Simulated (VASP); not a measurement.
# Li3Al4InSnPt2 (an interface model) in VASP: a series of runs

Runs on Li3Al4InSnPt2 (an interface model). Level: PBE. Tasks: single point.

Everything below comes from runs of VASP 6.6.1. Logs are shortened: lines on timing, memory, paths and dates and some standing lists are left out, and cuts for length are marked.

### Step 1. The structure

The cell holds a interface, 11 atoms: a = 4.577 Å, b = 4.594 Å, c = 11.243 Å, α = 90.54°, β = 90.97°, γ = 59.79°.

The cell was built by a generator and needn't be a form met in nature.

### Step 2. Single point, PBE

INCAR reads:

```
SYSTEM = Li3Al4InSnPt2
PREC = Accurate
ENCUT = 520
EDIFF = 1E-6
ISMEAR = -1
SIGMA = 0.05
LREAL = .FALSE.
LASPH = .TRUE.
NELM = 100
ALGO = Fast
ISIF = 2
LWAVE = .FALSE.
LCHARG = .FALSE.
GGA = PE
NBANDS = 45
```

KPOINTS reads:

```
Automatic mesh
0
Gamma
  4 4 2
  0.5 0.5 0.5
```

POSCAR reads:

```
Li3Al4InSnPt2
1.0
   -4.5770790000      0.0133710000      0.0384290000
   -2.3001190000      3.9766230000      0.0214000000
    0.0955740000     -0.0062760000    -11.2423380000
Li Sn In Pt Al
3 1 1 2 4
Direct
    0.4431132065      0.9361253597      0.7373331490
    0.9314911262      0.9946153107      0.5318815392
    0.5437143401      0.7170463471      0.1543977943
    0.0369973203      0.6359464321      0.8895633652
    0.7106153639      0.3262133272      0.7944643012
    0.2271456619      0.3801415703      0.3398464812
    0.9811692677      0.0415666423      0.0629509520
    0.5660493719      0.6646922448      0.4262451570
    0.2361630195      0.3683801241      0.1065344098
    0.2478584776      0.3165573453      0.5664971361
    0.9110980521      0.0458207671      0.2718624143
```

Potentials or basis: VASP PAW PBE potentials, release 64 (Li_sv, Sn_d, In_d, Pt, Al).

Started as:

```bash
cat potpaw_PBE.64/Li_sv/POTCAR potpaw_PBE.64/Sn_d/POTCAR potpaw_PBE.64/In_d/POTCAR potpaw_PBE.64/Pt/POTCAR potpaw_PBE.64/Al/POTCAR > POTCAR
mpirun -np 1 vasp_std > vasp.out
```

OUTCAR:

```text
SYSTEM = Li3Al4InSnPt2
   PREC = Accurate
   ENCUT = 520
   EDIFF = 1E-6
   ISMEAR = -1
   LREAL = .FALSE.
   LASPH = .TRUE.
   NELM = 100
   ISIF = 2
   GGA = PE

 ion  position               nearest neighbor table
   1  0.443  0.936  0.737-  10 2.44   5 2.51   5 2.70   4 2.89   5 2.98
   2  0.931  0.995  0.532-  10 2.56  10 2.72  10 2.74   8 2.79   8 2.92  11 2.93   5 3.24
   3  0.544  0.717  0.154-   7 2.45   9 2.64   9 2.66   9 2.80  11 2.85   7 2.91  11 2.98
   4  0.037  0.636  0.890-   7 2.61   9 2.67   5 2.73   1 2.89   5 2.89   5 2.94   7 3.48
   5  0.711  0.326  0.794-   1 2.51   1 2.70   4 2.73   4 2.89   4 2.94   1 2.98   2 3.24   7 3.27
                            10 3.31  10 3.57
   6  0.227  0.380  0.340-  10 2.56   9 2.62   8 2.65  11 2.69  11 2.75   8 2.81  11 2.82   8 3.01

   7  0.981  0.042  0.063-   9 2.36  11 2.37   3 2.45   4 2.61   9 2.75   3 2.91   9 3.00   5 3.27
                             4 3.48
   8  0.566  0.665  0.426-   6 2.65   2 2.79   6 2.81   2 2.92   6 3.01  11 3.01  10 3.03  10 3.10
                            10 3.11  11 3.11
   9  0.236  0.368  0.107-   7 2.36   6 2.62   3 2.64   3 2.66   4 2.67   7 2.75   3 2.80   7 3.00
                            11 3.20  11 3.23  11 3.27
  10  0.248  0.317  0.566-   1 2.44   2 2.56   6 2.56   2 2.72   2 2.74   8 3.03   8 3.10   8 3.11
                             5 3.31   5 3.57
  11  0.911  0.046  0.272-   7 2.37   6 2.69   6 2.75   6 2.82   3 2.85   2 2.93   3 2.98   8 3.01
                             8 3.11   9 3.20   9 3.23   9 3.27

  LATTYP: Found a triclinic cell.
 ALAT       =     4.5707989722
 B/A-ratio  =     1.0050687771
 C/A-ratio  =     2.9875651525
 COS(alpha) =     0.0067949734
 COS(beta)  =     0.4946984008
 COS(gamma) =     0.5011270113

  Lattice vectors:

 A1 = (   2.2769600000,   3.9632520000,  -0.0170290000)
 A2 = (  -2.3001190000,   3.9766230000,   0.0214000000)
 A3 = (   6.7584650000,   3.9561570000,  11.1868800000)

Analysis of symmetry for initial positions (statically):
=====================================================================
 Subroutine PRICEL returns:
 Original cell was already a primitive cell.

 Routine SETGRP: Setting up the symmetry group for a
 triclinic supercell.

 Subroutine GETGRP returns: Found  1 space group operations
 (whereof  1 operations were pure point group operations)
 out of a pool of  2 trial point group operations.

The static configuration has the point symmetry C_1 .

Analysis of symmetry for dynamics (positions and initial velocities):
=====================================================================
 Subroutine PRICEL returns:
 Original cell was already a primitive cell.

 Routine SETGRP: Setting up the symmetry group for a
 triclinic supercell.

 Subroutine GETGRP returns: Found  1 space group operations
 (whereof  1 operations were pure point group operations)
 out of a pool of  2 trial point group operations.

The dynamic configuration has the point symmetry C_1 .

 Subroutine INISYM returns: Found  1 space group operations
 (whereof  1 operations are pure point group operations),
 and found     1 'primitive' translations

----------------------------------------------------------------------------------------

                                     Primitive cell

  volume of cell :     204.2650

  direct lattice vectors                    reciprocal lattice vectors
    -4.577079000  0.013371000  0.038429000    -0.218864770 -0.126583966 -0.001789960
    -2.300119000  3.976623000  0.021400000     0.000734733  0.251895351 -0.000134374
     0.095574000 -0.006276000-11.242338000    -0.000746734  0.000046793 -0.088955844

  length of vectors
     4.577259851  4.593967333 11.242745994     0.252840843  0.251896459  0.088958990

  position of ions in fractional coordinates (direct lattice)
     0.443113207  0.936125360  0.737333149
     0.931491126  0.994615311  0.531881539
     0.543714340  0.717046347  0.154397794
     0.036997320  0.635946432  0.889563365
     0.710615364  0.326213327  0.794464301
     0.227145662  0.380141570  0.339846481
     0.981169268  0.041566642  0.062950952
     0.566049372  0.664692245  0.426245157
     0.236163019  0.368380124  0.106534410
     0.247858478  0.316557345  0.566497136
     0.911098052  0.045820767  0.271862414

  ion indices of the primitive-cell ions
   primitive index   ion index
                 1           1
                 2           2
                 3           3
                 4           4
                 5           5
                 6           6
                 7           7
                 8           8
                 9           9
                10          10
                11          11

----------------------------------------------------------------------------------------

 KPOINTS: Automatic mesh

Automatic generation of k-mesh.
 Grid dimensions read from file:
 generate k-points for:    4    4    2

 Generating k-lattice:

  Cartesian coordinates                     Fractional coordinates (reciprocal lattice)
    -0.054716192 -0.031645991 -0.000447490     0.250000000 -0.000000000  0.000000000
     0.000183683  0.062973838 -0.000033593     0.000000000  0.250000000  0.000000000
    -0.000373367  0.000023397 -0.044477922    -0.000000000  0.000000000  0.500000000

  Length of vectors
     0.063210211  0.062974115  0.044479495

  Shift w.r.t. Gamma in fractional coordinates (k-lattice)
     0.500000000  0.500000000  0.500000000

 Subroutine IBZKPT returns following result:
 ===========================================

 Found     16 irreducible k-points:

 Following reciprocal coordinates:
            Coordinates               Weight
  0.125000  0.125000  0.250000      2.000000
  0.375000  0.125000  0.250000      2.000000
 -0.375000  0.125000  0.250000      2.000000
 -0.125000  0.125000  0.250000      2.000000
  0.125000  0.375000  0.250000      2.000000
  0.375000  0.375000  0.250000      2.000000
[... 8 lines left out ...]
 -0.375000 -0.125000  0.250000      2.000000
 -0.125000 -0.125000  0.250000      2.000000
   k-points           NKPTS =     16   k-points in BZ     NKDIM =     16   number of bands    NBANDS=     45
   number of dos      NEDOS =    301   number of ions     NIONS =     11
   total plane-waves  NPLWV = 108864
[... 15 lines left out ...]
   EDIFF  = 0.1E-05   stopping-criterion for ELM
   LREAL  =      F    real-space projection
   EDIFFG = 0.1E-04   stopping-criterion for IOM
   NSW    =      0    number of steps for IOM
   IBRION =     -1    ionic relax: 0-MD 1-quasi-New 2-CG
   NFREE  =      0    steps in history (QN), initial steepest desc. (CG)
   ISIF   =      2    stress and relaxation
   ISYM   =      2    0-nonsym 1-usesym 2-fastsym
   POTIM  = 0.5000    time-step for ionic-motion
   TEBEG  =    0.0;   TEEND  =   0.0 temperature during run
   PSTRESS=    0.0 pullay stress
   NELECT =      68.0000    total number of electrons
   NUPDOWN=      -1.0000    fix difference up-down
   EMIN   =  10.00;   EMAX   =-10.00  energy-range for DOS
   EFERMI =   0.00;   METHOD = LEGACY
   ISMEAR =    -1;   SIGMA  =   0.05  broadening in eV -4-tet -1-fermi 0-gaus
   EFERMI_NEDOS =   21; number of points for ismear=-14 and -15
   IALGO  =     68    algorithm
   IMIX   =      4    mixing-type and parameters
     AMIX     =   0.40;   BMIX     =  1.00
     AMIX_MAG =   1.60;   BMIX_MAG =  1.00
  volume/ion in A,a.u.               =      18.57       125.31
  Fermi-wavevector in a.u.,A,eV,Ry     =   1.134610  2.144101 17.515314  1.287339
  Thomas-Fermi vector in A             =   2.271314
   LORBIT       =      0    0 simple, 1 ext, 2 COOP (PROOUT), +10 PAW based schemes
   GGA     = PE    functional components
   LHFCALC =     F    Hartree Fock is set to
   AEXX    =    0.0000 exact exchange contribution
   IVDW    =     0    specifies the selected vdW correction
   LEPSILON=     F    determine dielectric tensor
   LRPA    =     F    only Hartree local field effects (RPA)
 non-spin polarized calculation
 RMM-DIIS sequential band-by-band and
  energy-cutoff  :      520.00
  volume of cell :      204.26
 maximum number of plane-waves:      5533
 NGX is ok and might be reduce to    36
   NGX = 17   NGY = 17   NGZ = 41

 number of electron      67.9999995 magnetization

 Free energy of the ion-electron system (eV)
  ---------------------------------------------------
  ext. energy  EPLUGINS =         0.00000000
  ---------------------------------------------------
  free energy    TOTEN  =       -42.53579506 eV

  energy without entropy =      -42.50303511  energy(sigma->0) =      -42.51941509

 E-fermi :   6.4582     XC(G=0):  -9.9244

 val. band max:        6.4117115314   @ k =  -0.3750  -0.1250   0.2500
 cond. band min:       6.4723892902   @ k =   0.3750   0.3750   0.2500
 fundamental gap:      0.0606777588
 Fermi energy:         6.4581825322

 k-point     1 :       0.1250    0.1250    0.2500
  band No.  band energies     occupation
      1     -40.1450      2.00000
      2     -40.0916      2.00000
      3     -39.6763      2.00000
      4     -15.0808      2.00000
      5     -15.0621      2.00000
      6     -15.0443      2.00000
[... 37 lines left out ...]
     44      10.1707      0.00000
     45      10.3703      0.00000

 k-point     2 :       0.3750    0.1250    0.2500
  band No.  band energies     occupation
      1     -40.1449      2.00000
      2     -40.0915      2.00000
      3     -39.6762      2.00000
      4     -15.0800      2.00000
      5     -15.0607      2.00000
      6     -15.0445      2.00000
[... 37 lines left out ...]
     44      10.6051      0.00000
     45      10.9593      0.00000

 k-point     3 :      -0.3750    0.1250    0.2500
  band No.  band energies     occupation
      1     -40.1448      2.00000
      2     -40.0915      2.00000
      3     -39.6761      2.00000
      4     -15.0800      2.00000
      5     -15.0608      2.00000
      6     -15.0442      2.00000
[... 37 lines left out ...]
     44      10.9331      0.00000
     45      11.9973      0.00000

 k-point     4 :      -0.1250    0.1250    0.2500
  band No.  band energies     occupation
      1     -40.1449      2.00000
      2     -40.0915      2.00000
      3     -39.6763      2.00000
      4     -15.0809      2.00000
      5     -15.0621      2.00000
      6     -15.0440      2.00000
[... 517 lines left out ...]
     44      11.3359      0.00000
     45      11.8189      0.00000

 k-point    15 :      -0.3750   -0.1250    0.2500
  band No.  band energies     occupation
      1     -40.1449      2.00000
      2     -40.0915      2.00000
      3     -39.6762      2.00000
      4     -15.0800      2.00000
      5     -15.0607      2.00000
      6     -15.0445      2.00000
[... 37 lines left out ...]
     44      10.8949      0.00000
     45      11.3475      0.00000

 k-point    16 :      -0.1250   -0.1250    0.2500
  band No.  band energies     occupation
      1     -40.1450      2.00000
      2     -40.0916      2.00000
      3     -39.6763      2.00000
      4     -15.0808      2.00000
      5     -15.0621      2.00000
      6     -15.0443      2.00000
[... 37 lines left out ...]
     44      10.0667      0.00000
     45      10.2435      0.00000

------------------------ aborting loop because EDIFF is reached ----------------------------------------

  FORCE on cell =-STRESS in cart. coord.  units (eV):
  Direction    XX          YY          ZZ          XY          YZ          ZX
  --------------------------------------------------------------------------------------
  -------------------------------------------------------------------------------------
  Total       -2.1052731      1.7049953      1.7183217     -2.2145371      0.9040288      3.0304542
  in kB      -16.5129674     13.3733395     13.4778666    -17.3699932      7.0908607     23.7697392
  external PRESSURE =       3.4460796 kB  Pullay stress =       0.0000000 kB

 VOLUME and BASIS-vectors are now :
 -----------------------------------------------------------------------------
  energy-cutoff  :      520.00
  volume of cell :      204.26
      direct lattice vectors                 reciprocal lattice vectors
    -4.577079000  0.013371000  0.038429000    -0.218864770 -0.126583966 -0.001789960
    -2.300119000  3.976623000  0.021400000     0.000734733  0.251895351 -0.000134374
     0.095574000 -0.006276000-11.242338000    -0.000746734  0.000046793 -0.088955844

 POSITION                                       TOTAL-FORCE (eV/Angst)
 -----------------------------------------------------------------------------------
     -4.11089      3.72392     -8.25229         0.252509      0.036981     -0.126236
     -6.50041      3.96433     -5.92251         0.342117     -0.055726      0.095281
     -4.12316      2.85772     -1.69955        -0.681031     -0.437229     -0.303601
     -1.54707      2.52383     -9.98574        -0.349337      0.051850      0.882655
     -3.92694      1.30174     -8.89735         0.455509     -1.032552      0.558411
     -1.88155      1.51258     -3.80380        -0.108449      0.150904     -0.303259
     -4.58048      0.17802     -0.66912         1.504586      0.299920      0.221376
     -4.07899      2.64812     -4.75602        -0.317674      0.223900      0.194980
     -1.91807      1.46740     -1.18074        -1.211925      0.353695     -1.003204
     -1.80845      1.25859     -6.35245        -0.338429      0.519716      0.615078
     -4.24958      0.19269     -3.02038         0.452123     -0.111459     -0.831481
 -----------------------------------------------------------------------------------
    total drift:                                0.000234      0.000113      0.000252

  FREE ENERGIE OF THE ION-ELECTRON SYSTEM (eV)
  ---------------------------------------------------
  free  energy   TOTEN  =       -42.5357950631 eV

  energy  without entropy=      -42.5030351094  energy(sigma->0) =      -42.51941509
```

Run time: 6.7 min. Hardware: 1 thread of Intel Xeon 6975P-C (Granite Rapids), shared host; peak memory 0.44 GiB.

What came out:

* Free energy: -42.5358 eV
* Largest force: 1.613 eV/Å
* Band gap on the k mesh: none (metal or under the smearing width)

Forces in eV/Å, atoms in the order of the input:
```
Li   0.253  0.037 -0.126
Li   0.342 -0.056  0.095
Li  -0.681 -0.437 -0.304
Sn  -0.349  0.052  0.883
In   0.456 -1.033  0.558
Pt  -0.108  0.151 -0.303
Pt   1.505  0.300  0.221
Al  -0.318  0.224  0.195
Al  -1.212  0.354 -1.003
Al  -0.338  0.520  0.615
Al   0.452 -0.111 -0.831
```

Levels at points of the mesh, in eV from the Fermi level:
```tsv
k point	band 32	band 33	band 34	band 35	band 36	band 37
(0.12, 0.12, 0.25)	-0.09	0.27	0.49	1.19	1.41	1.75
```

Caveat: the k mesh is coarse (spacing up to 0.40 Å⁻¹), so the values aren't converged; the cutoff is under 1.25 times the usual one of these potentials, so pressure, stress and relaxed cells hold a basis-set (Pulay) error. Spin-orbit coupling is left out, which matters for the levels of Pt.

### Step 3. Single point, PBE

INCAR reads:

```
  ALGO = Fast
  EDIFF = 1E-6
  ENCUT = 520
  GGA = PE
  ISIF = 2
  ISMEAR = -1
  LASPH = True
  LCHARG = False
  LREAL = False
  LWAVE = False
  NBANDS = 45
  NELM = 100
  PREC = Accurate
  SIGMA = 0.05
```

KPOINTS is that of step 2.

POSCAR reads:

```
Li3Al4InSnPt2
1.0
   -4.5770790000      0.0133710000      0.0384290000
   -2.3001190000      3.9766230000      0.0214000000
    0.0955740000     -0.0062760000    -11.2423380000
Li Sn In Pt Al
3 1 1 2 4
Direct
    0.3686786981      0.9573421213      0.7815967706
    0.8931709833      0.9611086090      0.5819294342
    0.6585993843      0.6737294107      0.1375084191
    0.0585889923      0.5953207136      0.8608087019
    0.7261468185      0.3087793312      0.7796844370
    0.2155392730      0.3796527675      0.3495702164
    0.9647970692      0.0763557361      0.0707900082
    0.5380328760      0.7025426808      0.4438209809
    0.3043052247      0.3549399490      0.0820952777
    0.2665033505      0.3029104630      0.5851068293
    0.8929834727      0.0542898296      0.3026238194
```

Potentials or basis: VASP PAW PBE potentials, release 64 (Li_sv, Sn_d, In_d, Pt, Al).

Started as:

```bash
cat potpaw_PBE.64/Li_sv/POTCAR potpaw_PBE.64/Sn_d/POTCAR potpaw_PBE.64/In_d/POTCAR potpaw_PBE.64/Pt/POTCAR potpaw_PBE.64/Al/POTCAR > POTCAR
mpirun -np 1 vasp_std > vasp.out
```

Wall time 7.8 min (1 thread of Intel Xeon 6975P-C (Granite Rapids), shared host); peak memory 0.44 GiB.

The run converged. Its results:

```
Free energy            : -41.9261 eV
Largest force          : 2.446 eV/Å
Band gap on the k mesh : none (metal or under the smearing width)
```

Forces on the atoms (eV/Å):
```
Li  -0.400 -0.233 -0.024
Li  -0.490 -0.324  0.592
Li   0.088  0.543 -0.485
Sn  -0.891  1.864 -1.309
In   1.455 -0.976  0.783
Pt  -0.185  0.290 -0.756
Pt   0.752 -1.100 -0.147
Al  -0.052 -0.195  0.457
Al  -0.799 -0.021 -1.126
Al   0.427  0.256  1.239
Al   0.095 -0.105  0.775
```

Levels at points of the mesh, in eV from the Fermi level:
```csv
k point,band 32,band 33,band 34,band 35,band 36,band 37
"(0.12, 0.12, 0.25)",-0.11,0.33,0.63,1.06,1.61,1.70
```

Caveat: the k mesh is coarse (spacing up to 0.40 Å⁻¹), so the values aren't converged; the cutoff is under 1.25 times the usual one of these potentials, so pressure, stress and relaxed cells hold a basis-set (Pulay) error. Spin-orbit coupling is left out, which matters for the levels of Pt.

### Step 4. Single point, PBE

INCAR reads:

```
SYSTEM = Li3Al4InSnPt2
  ALGO = Fast
  EDIFF = 1E-6
  ENCUT = 520
  GGA = PE
  ISIF = 2
  ISMEAR = -1
  LASPH = .TRUE.
  LCHARG = .FALSE.
  LREAL = .FALSE.
  LWAVE = .FALSE.
  NBANDS = 45
  NELM = 100
  PREC = Accurate
  SIGMA = 0.05
```

KPOINTS is that of step 3.

POSCAR reads:

```
Li3Al4InSnPt2
1.0
   -4.5770790000      0.0133710000      0.0384290000
   -2.3001190000      3.9766230000      0.0214000000
    0.0955740000     -0.0062760000    -11.2423380000
Li Sn In Pt Al
3 1 1 2 4
Direct
    0.4030638505      0.9380710432      0.8147311583
    0.9637798231      0.8846954206      0.5755031184
    0.7261705050      0.7183882146      0.1675785334
    0.0762606542      0.5891076248      0.8399635844
    0.7312498480      0.2690414263      0.7598574858
    0.2039041446      0.3824518296      0.3618776896
    0.9492851408      0.0988300768      0.0790070573
    0.5231937076      0.7244329504      0.4481127214
    0.3959823209      0.3647603313      0.0889105163
    0.2627876776      0.2948358072      0.5743445139
    0.8722882520      0.0574813951      0.3153607610
```

Started as:

```bash
cat potpaw_PBE.64/Li_sv/POTCAR potpaw_PBE.64/Sn_d/POTCAR potpaw_PBE.64/In_d/POTCAR potpaw_PBE.64/Pt/POTCAR potpaw_PBE.64/Al/POTCAR > POTCAR
mpirun -np 1 vasp_std > vasp.out
```

It took 6.5 min on 1 thread of Intel Xeon 6975P-C (Granite Rapids), shared host; peak memory 0.43 GiB.

The run converged. Its results:

- Free energy: -41.5105 eV
- Largest force: 3.401 eV/Å
- Band gap on the k mesh: none (metal or under the smearing width)

Forces on the atoms (eV/Å):
```
Li   0.099 -0.181 -0.252
Li   0.047  0.672  0.374
Li   0.493 -0.400  0.046
Sn   0.143  0.690 -1.546
In  -0.209  0.056  0.763
Pt  -0.059  0.568  0.164
Pt  -2.774 -1.909 -0.310
Al  -0.161 -0.682  0.770
Al   2.900  1.741 -0.360
Al   0.004 -0.949 -0.247
Al  -0.482  0.393  0.600
```

Levels at points of the mesh, in eV from the Fermi level:
```csv
k point,band 31,band 32,band 33,band 34,band 35,band 36,band 37,band 38
"(0.12, 0.12, 0.25)",-0.54,-0.08,0.33,0.72,0.98,1.50,1.68,1.95
```

Caveat: the k mesh is coarse (spacing up to 0.40 Å⁻¹), so the values aren't converged; the cutoff is under 1.25 times the usual one of these potentials, so pressure, stress and relaxed cells hold a basis-set (Pulay) error.
